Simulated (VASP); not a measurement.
OSZICAR of a VASP run on LiZn35O36:

**OSZICAR**
```
       N       E                     dE             d eps       ncg     rms          rms(c)
DAV:   1    -0.408097852515E+03   -0.40810E+03   -0.23416E+01   945   0.428E+01    0.102E+01
DAV:   2    -0.407880600254E+03    0.21725E+00   -0.11160E+01   957   0.145E+01    0.329E+00
DAV:   3    -0.407937184639E+03   -0.56584E-01   -0.98420E-01  1002   0.415E+00    0.205E+00
DAV:   4    -0.408008023265E+03   -0.70839E-01   -0.13846E-01   867   0.112E+00    0.155E+00
DAV:   5    -0.408020525047E+03   -0.12502E-01   -0.14768E-02  1110   0.570E-01    0.972E-01
DAV:   6    -0.408014913488E+03    0.56116E-02   -0.68387E-03   984   0.427E-01    0.571E-01
DAV:   7    -0.408013780413E+03    0.11331E-02   -0.64613E-03   858   0.242E-01    0.335E-01
DAV:   8    -0.408013132561E+03    0.64785E-03   -0.90406E-04  1047   0.152E-01    0.188E-01
DAV:   9    -0.408013080151E+03    0.52410E-04   -0.12727E-03   858   0.873E-02    0.114E-01
DAV:  10    -0.408013018628E+03    0.61523E-04   -0.20166E-04   957   0.889E-02    0.652E-02
DAV:  11    -0.408013018844E+03   -0.21626E-06   -0.22538E-04   831   0.404E-02    0.422E-02
DAV:  12    -0.408013008123E+03    0.10721E-04   -0.32134E-05   687   0.447E-02    0.247E-02
DAV:  13    -0.408013008048E+03    0.75335E-07   -0.61434E-05   696   0.269E-02
   1 F= -.40801301E+03 E0= -.40801300E+03  d E =-.735194E-05
```

Q: Which electronic solver shows in the log?

A: It is blocked Davidson (ALGO = Normal, or the opening steps of other solvers). The INCAR had ALGO = Normal.

Q: Can the final energy be trusted as converged?

A: The run converged. It stopped with EDIFF = 1E-5, NELM = 50 (HSE06 screened hybrid, plane waves, VASP's PBE PAW potentials (set 64)).  The cell is charged, with a uniform compensating background. The supercell is sampled at Γ alone, which is coarse: total energies, pressure and levels can be off, energies of defects by several tenths of an eV.

The cell is a supercell with a defect, built from ZnO (wurtzite): Li_Zn, charge +1. The cell's shape comes from a PBE relaxation. The run is not spin-polarised, so no state with unpaired spins was tried.
